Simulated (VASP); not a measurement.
Level of theory: LDA (Ceperley-Alder, Perdew-Zunger), VASP's LDA PAW potentials (set 64) (plane waves; VASP).

Gaps are without spin-orbit coupling.

Task: Order these relaxed crystals by band gap, smallest first: MgSe, F-43m (216); Sr2HN, R-3m (166); AlClO, Pmmn (59); Ag2S, P2_1/m (11).

Result: Ag2S, P2_1/m (11) (0.64 eV), Sr2HN, R-3m (166) (1.71 eV), MgSe, F-43m (216) (2.58 eV), AlClO, Pmmn (59) (5.80 eV)
